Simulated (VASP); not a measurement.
# SrNiGe2 (R-3m) in VASP: notebook

Runs on SrNiGe2. Level: PBEsol. Tasks: single point.

All numbers are computed with VASP 6.6.1; they aren't measurements. Logs are shortened: lines on timing, memory, paths and dates and some standing lists are left out, and cuts for length are marked.

## 1. The cell of the first run

Symmetry: R-3m, No. 166, trigonal system. The conventional cell has a = 3.717 Å, b = 3.717 Å, c = 19.618 Å, α = 90.00°, β = 90.00°, γ = 120.00°. Sr (site symmetry -3m) has 6 Ge at 2.40 Å within 3.2 Å. Ni (site symmetry -3m) has 6 Ge at 3.06 Å and 6 Ni at 3.72 Å and 6 Sr at 3.91 Å within 4.0 Å. Within 3.2 Å of Ge (site symmetry 3m) lie 3 Sr at 2.40 Å and 3 Ge at 3.05 Å and 3 Ni at 3.06 Å.

## 2. Single point, PBEsol, collinear spin, ferromagnetic start

INCAR

```
  PREC = Accurate
  ENCUT = 520
  EDIFF = 1E-6
  ISMEAR = 0
  SIGMA = 0.1
  LREAL = False
  LASPH = True
  NELM = 150
  ALGO = Normal
  ISIF = 2
  LWAVE = False
  LCHARG = False
  ISPIN = 2
  MAGMOM = 0 2 0 0
  LORBIT = 11
  LMAXMIX = 4
  GGA = PS
  NBANDS = 36
```

KPOINTS

```
Automatic mesh
0
Gamma
  6 6 6
```

POSCAR

```
SrNiGe2
1.0
    1.8583016163      1.0728909384      6.5392223832
   -1.8583016163      1.0728909384      6.5392223832
    0.0000000000     -2.1457818769      6.5392223832
Sr Ni Ge
1 1 2
Direct
    0.5000000000      0.5000000000      0.5000000000
    0.0000000000      0.0000000000      0.0000000000
    0.2220000000      0.2220000000      0.2220000000
    0.7780000000      0.7780000000      0.7780000000
```

Potentials or basis: VASP PAW PBE potentials, release 64 (Sr_sv, Ni, Ge_d).

Started as:

```console
> cat potpaw_PBE.64/Sr_sv/POTCAR potpaw_PBE.64/Ni/POTCAR potpaw_PBE.64/Ge_d/POTCAR > POTCAR
> mpirun -np 1 vasp_std > vasp.out
```

OUTCAR:

```text
PREC = Accurate
   ENCUT = 520
   EDIFF = 1E-6
   ISMEAR = 0
   LREAL = False
   LASPH = True
   NELM = 150
   ISIF = 2
   ISPIN = 2
   LORBIT = 11
   GGA = PS

 ion  position               nearest neighbor table
   1  0.500  0.500  0.500-   3 2.40   3 2.40   4 2.40   4 2.40   3 2.40   4 2.40   2 3.91   2 3.91
                             2 3.91   2 3.91   2 3.91   2 3.91
   2  0.000  0.000  0.000-   1 3.91   1 3.91   1 3.91   1 3.91   1 3.91   1 3.91
   3  0.222  0.222  0.222-   1 2.40   1 2.40   1 2.40
   4  0.778  0.778  0.778-   1 2.40   1 2.40   1 2.40

  LATTYP: Found a trigonal (rhomboedric) cell.
 ALAT       =     6.8822822697
 COS(alpha) =     0.8541865978

  Lattice vectors:

 A1 = (   1.8583016163,   1.0728909384,   6.5392223832)
 A2 = (  -1.8583016163,   1.0728909384,   6.5392223832)
 A3 = (   0.0000000000,  -2.1457818769,   6.5392223832)

Analysis of symmetry for initial positions (statically):
=====================================================================
 Subroutine PRICEL returns:
 Original cell was already a primitive cell.

 Routine SETGRP: Setting up the symmetry group for a
 trigonal (rhombohedral) supercell.

 Subroutine GETGRP returns: Found 12 space group operations
 (whereof 12 operations were pure point group operations)
 out of a pool of 12 trial point group operations.

The static configuration has the point symmetry D_3d.

Analysis of symmetry for dynamics (positions and initial velocities):
=====================================================================
 Subroutine PRICEL returns:
 Original cell was already a primitive cell.

 Routine SETGRP: Setting up the symmetry group for a
 trigonal (rhombohedral) supercell.

 Subroutine GETGRP returns: Found 12 space group operations
 (whereof 12 operations were pure point group operations)
 out of a pool of 12 trial point group operations.

The dynamic configuration has the point symmetry D_3d.

Analysis of structural, dynamic, and magnetic symmetry:
=====================================================================
 Subroutine PRICEL returns:
 Original cell was already a primitive cell.

 Routine SETGRP: Setting up the symmetry group for a
 trigonal (rhombohedral) supercell.

 Subroutine GETGRP returns: Found 12 space group operations
 (whereof 12 operations were pure point group operations)
 out of a pool of 12 trial point group operations.

The overall configuration has the point symmetry D_3d.

 Subroutine INISYM returns: Found 12 space group operations
 (whereof 12 operations are pure point group operations),
 and found     1 'primitive' translations

----------------------------------------------------------------------------------------

                                     Primitive cell

  volume of cell :      78.2256

  direct lattice vectors                    reciprocal lattice vectors
     1.858301616  1.072890938  6.539222383     0.269062888  0.155343531  0.050974461
    -1.858301616  1.072890938  6.539222383    -0.269062888  0.155343531  0.050974461
     0.000000000 -2.145781877  6.539222383     0.000000000 -0.310687062  0.050974461

  length of vectors
     6.882282270  6.882282270  6.882282270     0.314840985  0.314840985  0.314840985

  position of ions in fractional coordinates (direct lattice)
     0.500000000  0.500000000  0.500000000
     0.000000000  0.000000000  0.000000000
     0.222000000  0.222000000  0.222000000
     0.778000000  0.778000000  0.778000000

  ion indices of the primitive-cell ions
   primitive index   ion index
                 1           1
                 2           2
                 3           3
                 4           4

----------------------------------------------------------------------------------------

 KPOINTS: Automatic mesh

Automatic generation of k-mesh.
 Grid dimensions read from file:
 generate k-points for:    6    6    6

 Generating k-lattice:

  Cartesian coordinates                     Fractional coordinates (reciprocal lattice)
     0.044843815  0.025890588  0.008495743     0.166666667  0.000000000  0.000000000
    -0.044843815  0.025890588  0.008495743     0.000000000  0.166666667  0.000000000
     0.000000000 -0.051781177  0.008495743     0.000000000  0.000000000  0.166666667

  Length of vectors
     0.052473498  0.052473498  0.052473498

  Shift w.r.t. Gamma in fractional coordinates (k-lattice)
     0.000000000  0.000000000  0.000000000

 Subroutine IBZKPT returns following result:
 ===========================================

 Found     32 irreducible k-points:

 Following reciprocal coordinates:
            Coordinates               Weight
  0.000000  0.000000  0.000000      1.000000
  0.166667  0.000000 -0.000000      6.000000
  0.333333  0.000000  0.000000      6.000000
  0.500000 -0.000000 -0.000000      3.000000
  0.166667  0.166667 -0.000000      6.000000
  0.333333  0.166667 -0.000000     12.000000
[... 16 lines left out ...]
  0.500000  0.500000  0.166667      6.000000
 -0.333333  0.500000  0.166667     12.000000
 [... further k-points ...]
   k-points           NKPTS =     32   k-points in BZ     NKDIM =     32   number of bands    NBANDS=     36
   number of dos      NEDOS =    301   number of ions     NIONS =      4
   total plane-waves  NPLWV = 157464
   dimension x,y,z NGX =    54 NGY =   54 NGZ =   54
   dimension x,y,z NGXF=   108 NGYF=  108 NGZF=  108
   ions per type =               1   1   2
   NGX,Y,Z   is equivalent  to a cutoff of  13.04, 13.04, 13.04 a.u.
   NGXF,Y,Z  is equivalent  to a cutoff of  26.09, 26.09, 26.09 a.u.
 SYSTEM =  unknown system
   PREC   = accura    normal or accurate (medium, high low for compatibility)
   ISTART =      0    job   : 0-new  1-cont  2-samecut
   ICHARG =      2    charge: 1-file 2-atom 10-const
   ISPIN  =      2    spin polarized calculation?
   LNONCOLLINEAR =      F non collinear calculations
   LSORBIT =      F    spin-orbit coupling
   LASPH  =      T    aspherical Exc in radial PAW
   ENCUT  =  520.0 eV  38.22 Ry    6.18 a.u.  12.80 12.80 12.80*2*pi/ulx,y,z
   NELM   =    150;   NELMIN=  2; NELMDL= -5     # of ELM steps
   EDIFF  = 0.1E-05   stopping-criterion for ELM
   LREAL  =      F    real-space projection
   EDIFFG = 0.1E-04   stopping-criterion for IOM
   NSW    =      0    number of steps for IOM
   IBRION =     -1    ionic relax: 0-MD 1-quasi-New 2-CG
   NFREE  =      0    steps in history (QN), initial steepest desc. (CG)
   ISIF   =      2    stress and relaxation
   ISYM   =      2    0-nonsym 1-usesym 2-fastsym
   POTIM  = 0.5000    time-step for ionic-motion
   TEBEG  =    0.0;   TEEND  =   0.0 temperature during run
   PSTRESS=    0.0 pullay stress
   NELECT =      48.0000    total number of electrons
   NUPDOWN=      -1.0000    fix difference up-down
   EMIN   =  10.00;   EMAX   =-10.00  energy-range for DOS
   EFERMI =   0.00;   METHOD = LEGACY
   ISMEAR =     0;   SIGMA  =   0.10  broadening in eV -4-tet -1-fermi 0-gaus
   EFERMI_NEDOS =   21; number of points for ismear=-14 and -15
   IALGO  =     38    algorithm
   IMIX   =      4    mixing-type and parameters
     AMIX     =   0.40;   BMIX     =  1.00
     AMIX_MAG =   1.60;   BMIX_MAG =  1.00
  volume/ion in A,a.u.               =      19.56       131.97
  Fermi-wavevector in a.u.,A,eV,Ry     =   1.391144  2.628882 26.331118  1.935283
  Thomas-Fermi vector in A             =   2.515012
   LORBIT       =     11    0 simple, 1 ext, 2 COOP (PROOUT), +10 PAW based schemes
   GGA     = PS    functional components
   LHFCALC =     F    Hartree Fock is set to
   AEXX    =    0.0000 exact exchange contribution
   IVDW    =     0    specifies the selected vdW correction
   LEPSILON=     F    determine dielectric tensor
   LRPA    =     F    only Hartree local field effects (RPA)
 spin polarized calculation
 Gauss-broadening in eV      SIGMA  =   0.10
  energy-cutoff  :      520.00
  volume of cell :       78.23
 maximum number of plane-waves:      2119
 NGX is ok and might be reduce to    54
   NGX = 25   NGY = 25   NGZ = 25

 number of electron      48.0000012 magnetization      -0.0082547

 number of electron      48.0000012 magnetization       0.0006361

 Free energy of the ion-electron system (eV)
  ---------------------------------------------------
  ext. energy  EPLUGINS =         0.00000000
  ---------------------------------------------------
  free energy    TOTEN  =        -9.30793269 eV

  energy without entropy =       -9.29534057  energy(sigma->0) =       -9.30163663

 E-fermi :   4.8935     XC(G=0): -10.8628

 val. band max:        4.8659532480   @ k =   0.5000   0.5000   0.1667
 cond. band min:       4.8979464358   @ k =   0.5000  -0.0000  -0.0000
 fundamental gap:      0.0319931879
 Fermi energy:         4.8935198088

 spin component 1

 k-point     1 :       0.0000    0.0000    0.0000
  band No.  band energies     occupation
      1     -29.4364      1.00000
      2     -19.8598      1.00000
      3     -19.8598      1.00000
      4     -19.7693      1.00000
      5     -19.7693      1.00000
      6     -19.7433      1.00000
[... 28 lines left out ...]
     35      14.2132      0.00000
     36      15.5895      0.00000
[... 866 lines left out ...]
      6     -19.7444      1.00000
[... 28 lines left out ...]
     35      16.4931      0.00000
     36      16.9104      0.00000

 [... further k-points ...]

 spin component 2

 k-point     1 :       0.0000    0.0000    0.0000
  band No.  band energies     occupation
      1     -29.4364      1.00000
      2     -19.8598      1.00000
      3     -19.8598      1.00000
      4     -19.7693      1.00000
      5     -19.7693      1.00000
      6     -19.7433      1.00000
[... 28 lines left out ...]
     35      14.2132      0.00000
     36      15.5895      0.00000
[... 866 lines left out ...]
      6     -19.7445      1.00000
[... 28 lines left out ...]
     35      16.4930      0.00000
     36      16.9104      0.00000

 [... further k-points ...]

------------------------ aborting loop because EDIFF is reached ----------------------------------------

  FORCE on cell =-STRESS in cart. coord.  units (eV):
  Direction    XX          YY          ZZ          XY          YZ          ZX
  --------------------------------------------------------------------------------------
  -------------------------------------------------------------------------------------
  Total       19.2108113     19.2108113      0.1836220     -0.0000000     -0.0000000      0.0000000
  in kB      393.4659452    393.4659453      3.7608510     -0.0000000     -0.0000000      0.0000000
  external PRESSURE =     263.5642472 kB  Pullay stress =       0.0000000 kB

 VOLUME and BASIS-vectors are now :
 -----------------------------------------------------------------------------
  energy-cutoff  :      520.00
  volume of cell :       78.23
      direct lattice vectors                 reciprocal lattice vectors
     1.858301616  1.072890938  6.539222383     0.269062888  0.155343531  0.050974461
    -1.858301616  1.072890938  6.539222383    -0.269062888  0.155343531  0.050974461
     0.000000000 -2.145781877  6.539222383     0.000000000 -0.310687062  0.050974461

 POSITION                                       TOTAL-FORCE (eV/Angst)
 -----------------------------------------------------------------------------------
      0.00000     -0.00000      9.80883         0.000000      0.000000      0.000000
      0.00000      0.00000      0.00000        -0.000000      0.000000      0.000000
      0.00000     -0.00000      4.35512        -0.000000     -0.000000      6.702870
      0.00000     -0.00000     15.26255        -0.000000      0.000000     -6.702870
 -----------------------------------------------------------------------------------
    total drift:                               -0.000000     -0.000000      0.000000

  FREE ENERGIE OF THE ION-ELECTRON SYSTEM (eV)
  ---------------------------------------------------
  free  energy   TOTEN  =        -9.3079326860 eV

  energy  without entropy=       -9.2953405720  energy(sigma->0) =       -9.30163663

 total charge

# of ion       s       p       d       tot
------------------------------------------
    1        2.082   5.827   1.104   9.014
    2        0.259   0.145   8.360   8.764
    3        1.283   1.153  10.042  12.478
    4        1.283   1.153  10.042  12.478
--------------------------------------------------
tot          4.907   8.279  29.548  42.734

 magnetization (x)

# of ion       s       p       d       tot
------------------------------------------
    1       -0.000  -0.000   0.000  -0.000
    2        0.000  -0.000   0.001   0.001
    3        0.000  -0.000  -0.000  -0.000
    4        0.000  -0.000  -0.000  -0.000
--------------------------------------------------
tot          0.000  -0.000   0.001   0.001
```

Wall time 8.6 min (1 thread of Intel Xeon 6975P-C (Granite Rapids), shared host); peak memory 0.59 GiB.

What came out:

- Free energy: -9.3079 eV
- Pressure: 26.4 GPa
- Largest force: 6.703 eV/Å
- Band gap on the k mesh: zero (filled and empty bands overlap)
- Net moment: 0.00 μB per cell
- Valence electrons inside the program's atomic spheres: Sr 9.01; Ni 8.76; Ge 12.48

Forces on the atoms (eV/Å):
```
Sr   0.000  0.000  0.000
Ni   0.000  0.000  0.000
Ge   0.000  0.000  6.703
Ge   0.000  0.000 -6.703
```

Levels at points of the mesh, in eV from the Fermi level:
Spin up:
```tsv
k point	band 22	band 23	band 24	band 25	band 26	band 27
(0.00, 0.00, 0.00)	-0.69	-0.59	-0.59	1.65	2.92	3.85
(0.50, 0.00, 0.00)	-0.83	-0.37	-0.36	0.00	1.05	2.37
(0.50, 0.50, 0.00)	-0.41	-0.37	0.29	0.90	1.16	1.80
(0.50, 0.50, 0.50)	-0.82	-0.66	-0.66	-0.44	3.92	3.92
```
Spin down:
```tsv
k point	band 22	band 23	band 24	band 25	band 26	band 27
(0.00, 0.00, 0.00)	-0.69	-0.59	-0.59	1.65	2.92	3.85
(0.50, 0.00, 0.00)	-0.83	-0.37	-0.36	0.00	1.05	2.37
(0.50, 0.50, 0.00)	-0.41	-0.37	0.29	0.90	1.16	1.80
(0.50, 0.50, 0.50)	-0.82	-0.66	-0.66	-0.44	3.92	3.92
```

Caveat: the stress differs along the axes, from 0 to 39 GPa; the moments typed at the start vanished in this run; the PAW data sets were made with another functional, which shifts forces and pressure a little.

## 3. Single point, PBEsol

This run uses another cell than the first one, of 19.73 Å³/atom.

INCAR

```
SYSTEM = SrNiGe2
PREC = Accurate
ENCUT = 520
EDIFF = 1E-7
ISMEAR = 0
SIGMA = 0.1
LREAL = .FALSE.
LASPH = .TRUE.
NELM = 60
ALGO = Normal
ISIF = 2
LWAVE = .FALSE.
LCHARG = .FALSE.
GGA = PS
NBANDS = 32
```

KPOINTS

```
regular mesh
0
G
  12 12 12
  0 0 0
```

POSCAR

```
SrNiGe2
1.0
    2.0061872454      1.1582727462      5.6613160636
   -2.0061872454      1.1582727462      5.6613160636
    0.0000000000     -2.3165454924      5.6613160636
Sr Ni Ge
1 1 2
Direct
    0.5000000000      0.5000000000      0.5000000000
    0.0000000000      0.0000000000      0.0000000000
    0.2895016493      0.2895016493      0.2895016493
    0.7104983507      0.7104983507      0.7104983507
```

Potentials or basis: VASP PAW PBE potentials, release 64 (Sr_sv, Ni, Ge_d).

Started as:

```console
> cat potpaw_PBE.64/Sr_sv/POTCAR potpaw_PBE.64/Ni/POTCAR potpaw_PBE.64/Ge_d/POTCAR > POTCAR
> mpirun -np 1 vasp_std > vasp.out
```

Wall time 10 min (1 thread of Intel Xeon 6975P-C (Granite Rapids), shared host); peak memory 0.66 GiB.

Results (log left out):

```
Free energy            : -20.0689 eV
Pressure               : 0.2 GPa
Band gap on the k mesh : zero (bands 24 and 25 overlap by 2.13 eV)
```

Forces in eV/Å, atoms in the order of the input:
```
Sr   0.000  0.000  0.000
Ni   0.000  0.000  0.000
Ge   0.000  0.000  0.003
Ge   0.000  0.000 -0.003
```

Levels at points of the mesh, in eV from the Fermi level:
```tsv
k point	band 22	band 23	band 24	band 25	band 26	band 27
(0.00, 0.00, 0.00)	-0.66	1.49	1.49	1.56	1.61	1.61
(0.50, 0.00, 0.00)	-1.80	-1.65	-0.68	-0.64	1.72	4.10
(0.50, 0.50, 0.00)	-1.85	-1.72	-1.06	1.42	2.40	2.57
(0.50, 0.50, 0.50)	0.50	0.83	0.83	0.97	1.19	2.29
```

Caveat: the PAW data sets were made with another functional, which shifts forces and pressure a little. Spin polarisation is off, so any magnetic state and its effect on volume and gap are missing.

The gap in the log of VASP goes by the Fermi energy; the results here count the filled bands.